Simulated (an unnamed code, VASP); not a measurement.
# SiSe2 in two plane-wave programs, part 2 of 2

One calculation is typed for both programs; each brings its own data sets. How far apart do they land? The cell is taken from a series of runs on this material, whose earlier steps may have relaxed, scaled, displaced or heated it; both programs get it as it stands.

VASP 6.6.1 and the unnamed code.

So far: Starting point; VASP: zone-centre phonons, PBE.

## 3. The unnamed code: zone-centre phonons, PBE

Level of this step: the unnamed code beside VASP: Kohn-Sham DFT, plane waves, PBE (unnamed code).

The unnamed code runs on its PAW soft_1 files.

The same cell, functional, mesh and smearing now go to the unnamed code, which takes its cutoff from its data sets.

Input file input.yaml:

```yaml
crystal:
  lattice:
    - [3.5733502508, 0.0, 0.0]
    - [-1.7866751254, 3.0946120938, 0.0]
    - [0.0, 0.0, 30.46]
  atoms:
    - { symbol: Si, position: [0.3333333333, 0.6666666667, 0.3282994091] }
    - { symbol: Se, position: [0.6666666667, 0.3333333333, 0.3804017466] }
    - { symbol: Se, position: [0.6666666667, 0.3333333333, 0.2761970716] }
  periodic: [true, true, false]
kpoints:
  mp_grid: { grid: [15, 15, 1] }
hamiltonian:
  xc: pbe
  pseudopotentials: { kind: paw, paw: { folder: soft_1 } }
scf:
  occupations: { method: methfessel_paxton, width: 0.2 }
output:
  eigenvalues: true
phonons:
  method: dfpt
```

Launch:

```bash
$ dft run input.yaml --threads 4 --pin off --max-ram 16384MiB --backend cpu --events-out ev --progress --plain --runs-dir out
```

Numbers of over 12 decimals in the logs are rounded to 6 here.

The program printed:

```text
Warning: crystal.symmetry: narrowed to the stabiliser of the run's FFT grids — unitary ops 12 → 6. A phonons.method: dfpt run fills in the rows of the dynamical matrix that it does not solve by its symmetry operations, which is exact only for operations that map its FFT grids onto themselves: filled in by any other, the frequencies could depend on the order in which like atoms are typed, or, by more than the grids' own error, on where the crystal sits among the grids' points. Excluded: 6 operations. The run can therefore solve more perturbations, solve them on more k-points, or both, and cost more. [rest of the remark cut]
Engine: dft, aarch64-unknown-linux-gnu
Pseudopotentials: kind: paw
Pseudopotential: Si, paw, valence charge 4, recommended cutoff 420 eV (normal), soft_1/Si.paw
Pseudopotential: Se, paw, valence charge 16, recommended cutoff 420 eV (normal), soft_1/Se.paw
Functional definition: PBE
  parameter kappa = 0.804
  parameter beta = 0.066725
  exchange = pbe_x(kappa = kappa, mu = beta*pi^2/3)
  correlation = pbe_c(beta = beta)
Crystal: 3 atoms, lattice volume = 336.831 Å³
Basis set: ecut = 420 eV, 6455 PW (Γ), exchange–correlation on 48×48×432 points (8 copies of the dense FFT grid, shifted against one another)
Bands: 22, of which v1, the nominal top of the filled ones, is band 18 counted from 1 (17 counted from 0)
Symmetry: 12 space group operations
k-points: 64 of 225 (irreducible under 2 space group operations, time reversal used)
Non-local potential: Si, projectors of the file, l = 0: 2, l = 1: 2, l = 2: 1
Non-local potential: Se, projectors of the file, l = 0: 2, l = 1: 2, l = 2: 3, l = 3: 1
PAW form: soft (Blöchl's): semilocal exchange-correlation on the pseudo side does not see the compensation charge
PAW one-centre angular grid: Si, 110 points (default); XC on 64 Gauss nodes
PAW one-centre angular grid: Se, 590 points (default); XC on 64 Gauss nodes
Initial density: superposition of atomic densities (neutral atoms: chi_scale 0, normalization atom)
Initial wavefunctions: pseudopotential atomic-orbital guess
Functional: x = pbe(κ = 0.804, μ = 0.219515), c = pbe(β = 0.066725)
iter 1 solved again at ethr=2.10e-3 eV; its pass at ethr=3.10e-3 eV (dr2=7.55e-1 eV) is discarded
SCF iter   1: F=—  HF=-11573.836734 eV  |F-HF|=—  |Δ(HF+E_count)|=         —  Δρ=1.38e-2  dr2=7.63e-1  ethr=2.10e-3  ⟨swp⟩=1.2  Hψ=11590  notcnv=0
preconditioner: auto → LDOS  [metal: Δε(μ)=0.118 eV  Ē_g=9.040 eV  σ=0.200 eV  W_gap=0.47  n_scr=18 (ndim 8)  ℏωp=8.1 eV  f_vac=0.764  D(μ)=1.07/eV (n_scr^D=6)  β→1.0]
SCF iter   2: F=—  HF=-11573.682404 eV  |F-HF|=—  |Δ(HF+E_count)|=   1.54e-1  S|Δr|=    0.00e0  Δρ=3.97e-3  dr2=7.54e-2  ethr=2.10e-3  ⟨swp⟩=3.0  Hψ=2659  notcnv=0
SCF iter   3: F=—  HF=-11573.662156 eV  |F-HF|=—  |Δ(HF+E_count)|=   2.02e-2  S|Δr|=    0.00e0  Δρ=1.13e-3  dr2=9.12e-3  ethr=2.09e-4  ⟨swp⟩=3.9  Hψ=3953  notcnv=0
SCF iter   4: F=—  HF=-11573.658795 eV  |F-HF|=—  |Δ(HF+E_count)|=   3.36e-3  S|Δr|=    0.00e0  Δρ=2.08e-4  dr2=2.41e-4  ethr=2.53e-5  ⟨swp⟩=3.8  Hψ=3163  notcnv=0
SCF iter   5: F=—  HF=-11573.658832 eV  |F-HF|=—  |Δ(HF+E_count)|=   3.67e-5  S|Δr|=    0.00e0  Δρ=6.07e-5  dr2=1.75e-5  ethr=6.69e-7  ⟨swp⟩=2.8  Hψ=2084  notcnv=0
SCF iter   6: F=—  HF=-11573.658849 eV  |F-HF|=—  |Δ(HF+E_count)|=   1.73e-5  S|Δr|=    0.00e0  Δρ=1.72e-5  dr2=1.89e-6  ethr=4.87e-8  ⟨swp⟩=4.0  Hψ=3325  notcnv=0
SCF iter   7: F=—  HF=-11573.658882 eV  |F-HF|=—  |Δ(HF+E_count)|=   3.31e-5  S|Δr|=    0.00e0  Δρ=4.24e-6  dr2=5.44e-8  ethr=5.25e-9  ⟨swp⟩=2.8  Hψ=2914  notcnv=0
SCF iter   8: F=—  HF=-11573.658882 eV  |F-HF|=—  |Δ(HF+E_count)|=   1.76e-7  S|Δr|=    0.00e0  Δρ=8.22e-7  dr2=2.42e-9  ethr=1.51e-10  ⟨swp⟩=3.6  Hψ=3028  notcnv=0
SCF iter   9: F=—  HF=-11573.658882 eV  |F-HF|=—  |Δ(HF+E_count)|=   1.51e-8  S|Δr|=    0.00e0  Δρ=1.41e-7  dr2=7.86e-11  ethr=6.71e-12  ⟨swp⟩=3.0  Hψ=2390  notcnv=0
SCF iter  10: F=-11573.658882 eV  HF=-11573.658882 eV  |F-HF|=9.46e-11  |Δ(HF+E_count)|=  7.53e-10  S|Δr|=    0.00e0  Δρ=1.67e-8  dr2=1.38e-12  ethr=1.00e-12  ⟨swp⟩=13.8  Hψ=10353  notcnv=0
SCF 1 converged in 10 iterations: F = -11573.658882 eV  dr2 = 1.38e-12
  greatest PAW one-centre occupation: 1.000 electrons in one spin orbital (limit 2), on the Se atom at site 2 (counted from 0), in its partial waves of l = 2
DFPT response loops at Γ: preconditioner auto → none (partly filled bands, converged f_vac=0.766); β = 0.50; Broyden in place of MSR1
SCF converged after 10 iterations
Stability not checked: this state was not tested for a lower state beside it, because cold or Methfessel-Paxton smearing, or corrected tetrahedra, fill the levels in a way that the test cannot read (fill_not_monotonic; see scf.lower_state_search)
Free energy (F): -11573.658882 eV
Harris-Foulkes:  -11573.658882 eV  (|F-HF|=9.46e-11)
Internal energy: -11573.660284 eV  (E = F + TS)
E sigma→0 (E₀):  -11573.659233 eV
Entropy (-TS):   0.001401 eV (0.467 meV/atom)
Fermi energy:    -5.514965 eV
--- Per-component energies (eV) ---
  E_band       = -1239.165580
  E_kinetic    = 259.378230
  E_local      = -67160.050950  (includes V_loc(G=0)·N_el)
  E_nonlocal   = -687.653555
  E_hartree    = 33476.851090
  E_xc         = -224.836264
  E_vxc        = -226.145123  (∫ρ·V_xc dr)
  E_paw        = -4771.494353  (= ΣΔE_a)
  E_vpaw       = -378.395627  (= ΣTr[D̂ρ^β])
  E_aug_tail   = -0.000718  (compensation charges beyond the density's cutoff)
  E_ewald      = 27534.146237
  E_smearing   = 0.001401  (= −TS)
  E_closure    = -0.000000  (closes the sum)
  Σ components = -11573.658882   (vs F -11573.658882, Δ=0.00e0)
--- Band table (eV; the first three rows and the last of 64) ---
  k-point 0: bands = [... 14 lower, -6.6515, -6.6515, -5.2538, -5.2538, -4.8699, -2.3045, -2.3045, -1.8122]
  k-point 1: bands = [... 14 lower, -7.2188, -6.7612, -5.6167, -5.3169, -4.4491, -2.4101, -2.1598, -1.5178]
  k-point 2: bands = [... 14 lower, -7.4491, -7.0365, -6.3406, -5.4863, -4.0711, -2.4810, -1.8041, -1.0103]
  k-point 63: bands = [... 14 lower, -9.6723, -9.4960, -7.4714, -6.0279, -4.5362, -2.5012, -1.1326, -0.4608]
--- Phonons (Γ-DFPT): 6 representative perturbations + reference, on 64 of 225 k-points (Σ response iterations 26) ---
  ASR residual: 9.704e-6 → 0.000e0 eV/Å²; symmetrization residual: 3.875e-6 eV/Å²
  The last average, over the group as it would stand without the narrowing to the FFT grids, took up to 8.485e-7 eV/Å² of the zone centre's force constants
  ASR residual per site (eV/Å²): 9.19e-6 6.39e-6 9.70e-6
  Γ frequencies (cm⁻¹): -128.07 -128.07 0.00 0.00 0.00 165.62 165.62 227.35 345.90
  non-analytic LO–TO correction: not included (Born effective charges unavailable; polar crystals: no LO–TO splitting at Γ)
```

Elapsed: 96 s, on 4 threads of Arm Neoverse V1, shared host; peak memory 1.8 GiB.

Reading the cycles: dr2 is the Hartree energy of the density residual (eV), the measure of convergence; HF is the Harris–Foulkes estimate of the energy, which meets the free energy F at convergence.

## 4. Side by side

Known differences besides the potentials themselves: the unnamed code cuts the interaction across the vacuum, VASP repeats the sheet without a dipole correction; the data sets hold 36 valence electrons in the unnamed code (on its PAW soft_1 files) and 16 in VASP; the cutoff is 420 eV in the unnamed code and 500 eV in VASP. Total energies have different zeros and are not compared.

The two programs side by side:

```csv
quantity,unnamed code,VASP,difference
"optical mode 1 to 2 (imaginary, printed as negative) (cm⁻¹)",-128.1,-128.2,+0.2
optical mode 3 to 4 (cm⁻¹),165.6,166.6,-0.56 %
optical mode 5 (cm⁻¹),227.3,227.8,-0.19 %
optical mode 6 (cm⁻¹),345.9,345.4,+0.14 %
```

Modes are paired by rising frequency, not by their patterns, so a pair may set unlike modes beside each other; they are those without the splitting of longitudinal modes. Where the cell holds vacuum, a pressure given here is an average over it and none of the material.

## 5. Outcome

```yaml
r_m_s_difference_of_the_optical_zone_centre_modes_each_program_s_sorted_by_frequency_zone_centre_phonons_pbe: 0.61 cm⁻¹
difference_in_optical_mode_3_to_4_zone_centre_phonons_pbe: -0.6 %
```

In words: The r.m.s. difference of the optical zone-centre modes, each program's sorted by frequency is 0.61 cm⁻¹ (zone-centre phonons, PBE). The data sets hold unlike numbers of valence electrons (36 in the unnamed code and 16 in VASP), so part of the differences may come from the potentials. Among the rows given in per cent, the largest difference of the zone-centre phonons, PBE pair is in optical mode 3 to 4, -0.6 %. How closely two codes agree says nothing of how well the functional describes the real material.

[Lines on the potential files, build, host, timing and source positions are cut from VASP's logs without a mark.]

[Logs are printed without paths, hosts, clocks, repeated set-up lines and the standing remarks that a program may print on its own settings, such as how far it seeks lower states.]

[Hosts, paths, dates, database ids (printed as entryN), source tags and the programs' standing remarks are cut or masked in the printed files.]

[VASP runs that did not converge can be left out without a line of their own.]
